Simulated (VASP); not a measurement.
# BaMg2Pb2 (P1) in VASP: single point with r2SCAN

Aim: the single point of BaMg2Pb2 with r2SCAN.

All numbers are computed with VASP 6.6.1; they aren't measurements. Logs are shortened: lines on timing, memory, paths and dates and some standing lists are left out, and cuts for length are marked.

## 1. The cell of the first run

The typed cell holds 10 atoms: a = 4.886 Å, b = 4.931 Å, c = 11.784 Å, α = 89.17°, β = 89.90°, γ = 89.42°.

## 2. Single point, r2SCAN

The input, POSCAR:

```
BaMg2Pb2
1.0
    4.8861720000      0.0247230000      0.0040550000
    0.0247230000      4.9310470000      0.0355080000
    0.0098220000      0.0859990000     11.7838340000
Pb Mg Ba
4 4 2
Direct
    0.0036360000      0.4942350000      0.8675000000
    0.5236350000      0.9899850000      0.1411650000
    0.9773430000      0.9800960000      0.4962890000
    0.4417080000      0.4976710000      0.4783050000
    0.0263850000      0.9773370000      0.9959460000
    0.4811000000      0.5255240000      0.9978570000
    0.0018490000      0.5642540000      0.6398100000
    0.5228510000      0.0053630000      0.3832440000
    0.0310540000      0.4714910000      0.2533230000
    0.5307850000      0.9752070000      0.7634260000
```

The input, INCAR.step1:

```
SYSTEM = BaMg2Pb2
PREC = Accurate
ENCUT = 520
ISMEAR = 1
SIGMA = 0.1628
LREAL = .False.
LASPH = .True.
NELM = 80
NBANDS = 53
GGA = PE
ALGO = Normal
EDIFF = 1E-4
LWAVE = .True.
LCHARG = .False.
LUSENCCL = .False.
```

The input, INCAR.step2:

```
SYSTEM = BaMg2Pb2
PREC = Accurate
ENCUT = 520
EDIFF = 1E-7
ISMEAR = 1
SIGMA = 0.1628
LREAL = .False.
LASPH = .True.
NELM = 80
ALGO = Normal
ISIF = 2
LWAVE = .False.
LCHARG = .False.
METAGGA = R2SCAN
LMIXTAU = .True.
NBANDS = 53
ISTART = 1
LUSENCCL = .False.
```

The input, KPOINTS:

```
Automatic mesh
0
Gamma
  4 4 2
  0.5 0 0.5
```

Potentials or basis: VASP PAW PBE potentials, release 64 (Pb_d, Mg, Ba_sv).

On the command line:

```bash
cat potpaw_PBE.64/Pb_d/POTCAR potpaw_PBE.64/Mg/POTCAR potpaw_PBE.64/Ba_sv/POTCAR > POTCAR
cp INCAR.step1 INCAR
mpirun -np 1 vasp_std > vasp.out
cp INCAR.step2 INCAR
mpirun -np 1 vasp_std > vasp.out
```

OUTCAR:

```text
SYSTEM = BaMg2Pb2
   PREC = Accurate
   ENCUT = 520
   EDIFF = 1E-7
   ISMEAR = 1
   LREAL = .False.
   LASPH = .True.
   NELM = 80
   ISIF = 2
   METAGGA = R2SCAN
   ISTART = 1

 ion  position               nearest neighbor table
   1  0.004  0.494  0.867-   7 2.70   6 2.80   5 2.84   5 2.95   6 2.98  10 3.50  10 3.69  10 3.71
                            10 3.83
   2  0.524  0.990  0.141-   8 2.85   6 2.87   5 2.98   5 2.99   6 3.12   9 3.63   9 3.71   9 3.75
                             9 3.77
   3  0.977  0.980  0.496-   8 2.59   7 2.64   8 2.98   4 3.28   7 3.36   4 3.44   4 3.56   4 3.64
                             9 3.73  10 3.83   9 3.84  10 4.15
   4  0.442  0.498  0.478-   8 2.71   8 2.76   7 2.89   3 3.28   9 3.33   7 3.36   3 3.44   3 3.56
                             3 3.64   9 3.91  10 4.16  10 4.22
   5  0.026  0.977  0.996-   1 2.84   1 2.95   2 2.98   2 2.99   6 3.13   6 3.49   6 3.52  10 3.66
                            10 3.68   9 3.90   9 3.92
   6  0.481  0.526  0.998-   1 2.80   2 2.87   1 2.98   2 3.12   5 3.13   5 3.49   5 3.52  10 3.53
                             9 3.73  10 3.91   9 4.04
   7  0.002  0.564  0.640-   3 2.64   1 2.70   4 2.89   4 3.36   3 3.36  10 3.39  10 3.62  10 3.98
                            10 4.12
   8  0.523  0.005  0.383-   3 2.59   4 2.71   4 2.76   2 2.85   3 2.98   9 3.63   9 3.71   9 3.91
                             9 3.93
   9  0.031  0.471  0.253-   4 3.33   2 3.63   8 3.63   2 3.71   8 3.71   6 3.73   3 3.73   2 3.75
                             2 3.77   3 3.84   5 3.90   8 3.91   4 3.91   5 3.92   8 3.93   6 4.04
  10  0.531  0.975  0.763-   7 3.39   1 3.50   6 3.53   7 3.62   5 3.66   5 3.68   1 3.69   1 3.71
                             1 3.83   3 3.83   6 3.91   7 3.98   7 4.12   3 4.15   4 4.16   4 4.22

  LATTYP: Found a triclinic cell.
 ALAT       =     4.9312368186
 B/A-ratio  =     2.3896949863
 C/A-ratio  =     0.9908743807
 COS(alpha) =     0.0017002662
 COS(beta)  =     0.0100789872
 COS(gamma) =     0.0145021835

  Lattice vectors:

 A1 = (   0.0247230000,   4.9310470000,   0.0355080000)
 A2 = (   0.0098220000,   0.0859990000,  11.7838340000)
 A3 = (   4.8861720000,   0.0247230000,   0.0040550000)

Analysis of symmetry for initial positions (statically):
=====================================================================
 Subroutine PRICEL returns:
 Original cell was already a primitive cell.

 Routine SETGRP: Setting up the symmetry group for a
 triclinic supercell.

 Subroutine GETGRP returns: Found  1 space group operations
 (whereof  1 operations were pure point group operations)
 out of a pool of  2 trial point group operations.

The static configuration has the point symmetry C_1 .

[... 130 lines left out ...]
   NELECT =      84.0000    total number of electrons
   NUPDOWN=      -1.0000    fix difference up-down
   EMIN   =  10.00;   EMAX   =-10.00  energy-range for DOS
   EFERMI =   0.00;   METHOD = LEGACY
   ISMEAR =     1;   SIGMA  =   0.16  broadening in eV -4-tet -1-fermi 0-gaus
   EFERMI_NEDOS =   21; number of points for ismear=-14 and -15
   IALGO  =     38    algorithm
   IMIX   =      4    mixing-type and parameters
     AMIX     =   0.40;   BMIX     =  1.00
     AMIX_MAG =   1.60;   BMIX_MAG =  1.00
  volume/ion in A,a.u.               =      28.39       191.58
  Fermi-wavevector in a.u.,A,eV,Ry     =   1.090890  2.061484 16.191503  1.190042
  Thomas-Fermi vector in A             =   2.227124
   LORBIT       =      0    0 simple, 1 ext, 2 COOP (PROOUT), +10 PAW based schemes
   METAGGA = R2SCAN    functional components
   LHFCALC =     F    Hartree Fock is set to
   AEXX    =    0.0000 exact exchange contribution
   IVDW    =     0    specifies the selected vdW correction
   LEPSILON=     F    determine dielectric tensor
   LRPA    =     F    only Hartree local field effects (RPA)
 non-spin polarized calculation
 Methfessel and Paxton  Order N= 1 SIGMA  =   0.16
  energy-cutoff  :      520.00
  volume of cell :      283.90
 maximum number of plane-waves:      7670
   NGX = 19   NGY = 19   NGZ = 43

 number of electron      84.0000003 magnetization

 Free energy of the ion-electron system (eV)
  ---------------------------------------------------
  ext. energy  EPLUGINS =         0.00000000
  ---------------------------------------------------
  free energy    TOTEN  =      -298.20178372 eV

  energy without entropy =     -298.19617108  energy(sigma->0) =     -298.19991284

 E-fermi :   4.8967     XC(G=0):  -9.9386

 val. band max:        4.8942294241   @ k =   0.1250   0.2500   0.2500
 cond. band min:       4.9244611164   @ k =   0.1250   0.0000   0.2500
 fundamental gap:      0.0302316923
 Fermi energy:         4.8967384197

 k-point     1 :       0.1250    0.0000    0.2500
  band No.  band energies     occupation
      1     -24.4404      2.00000
      2     -24.2027      2.00000
      3     -12.8614      2.00000
      4     -12.8228      2.00000
      5     -12.6472      2.00000
      6     -12.6239      2.00000
[... 885 lines left out ...]
     52       8.2074      0.00000
     53       8.4308      0.00000

------------------------ aborting loop because EDIFF is reached ----------------------------------------

  FORCE on cell =-STRESS in cart. coord.  units (eV):
  Direction    XX          YY          ZZ          XY          YZ          ZX
  --------------------------------------------------------------------------------------
  -------------------------------------------------------------------------------------
  Total        8.4789925      7.5916422      9.5465311     -0.6627870     -1.4852989      1.4726142
  in kB       47.8513771     42.8435968     53.8760542     -3.7404527     -8.3823165      8.3107302
  external PRESSURE =      48.1903427 kB  Pullay stress =       0.0000000 kB

 VOLUME and BASIS-vectors are now :
 -----------------------------------------------------------------------------
  energy-cutoff  :      520.00
  volume of cell :      283.90
      direct lattice vectors                 reciprocal lattice vectors
     4.886172000  0.024723000  0.004055000     0.204664511 -0.001024961 -0.000163111
     0.024723000  4.931047000  0.035508000    -0.001024961  0.202812479 -0.001479281
     0.009822000  0.085999000 11.783834000    -0.000067340 -0.000610778  0.084866537

 POSITION                                       TOTAL-FORCE (eV/Angst)
 -----------------------------------------------------------------------------------
      0.03851      2.51179     10.24004        -0.191196     -0.436246      0.099038
      2.58443      4.90675      1.70074         0.017175      0.184401     -0.263459
      4.80457      4.89974      5.88695         1.059585      1.029020      0.454584
      2.17526      2.50609      5.65573         0.705448     -0.033792      1.442222
      0.16287      4.90560     11.77087        -0.160320      0.402460      0.602480
      2.37353      2.68909     11.77919         0.602393     -0.633607      0.393427
      0.02927      2.83743      7.55946        -0.074297     -1.356559     -0.083796
      2.55864      0.07233      4.51839        -0.854078     -0.196478     -1.462392
      0.16588      2.34750      3.00198        -0.655822      0.236057     -0.630845
      2.62512      4.88757      9.03287        -0.448889      0.804744     -0.551259
 -----------------------------------------------------------------------------------
    total drift:                                0.001290     -0.000316      0.003650

  FREE ENERGIE OF THE ION-ELECTRON SYSTEM (eV)
  ---------------------------------------------------
  free  energy   TOTEN  =      -298.2017837159 eV

  energy  without entropy=     -298.1961710795  energy(sigma->0) =     -298.19991284
```

Run time: 1.7 min. Hardware: 1 × NVIDIA H100 80GB with 1 thread of Intel Xeon Platinum 8481C at 2.70GHz (Sapphire Rapids), shared host; peak memory 1.4 GiB.

Results:

```yaml
Free_energy: -298.2018 eV
Pressure: 4.8 GPa
Largest_force: 1.705 eV/Å
Band_gap_on_the_k_mesh: zero (bands 42 and 43 overlap by 0.12 eV)
```

Forces on the atoms (eV/Å):
```
Pb  -0.191 -0.436  0.099
Pb   0.017  0.184 -0.263
Pb   1.060  1.029  0.455
Pb   0.705 -0.034  1.442
Mg  -0.160  0.402  0.602
Mg   0.602 -0.634  0.393
Mg  -0.074 -1.357 -0.084
Mg  -0.854 -0.196 -1.462
Ba  -0.656  0.236 -0.631
Ba  -0.449  0.805 -0.551
```

Stress tensor (GPa, compression positive):
```
 4.79 -0.37  0.83
-0.37  4.28 -0.84
 0.83 -0.84  5.39
```

Levels at points of the mesh, in eV from the Fermi level:
```csv
k point,band 40,band 41,band 42,band 43,band 44,band 45
"(0.12, 0.00, 0.25)",-0.65,-0.10,0.03,0.73,1.22,1.59
```

Caveat: the cell stands under pressure; the PAW data sets were made with another functional, which shifts forces and pressure a little; spin-orbit coupling is left out, which moves the levels of the heavy elements.
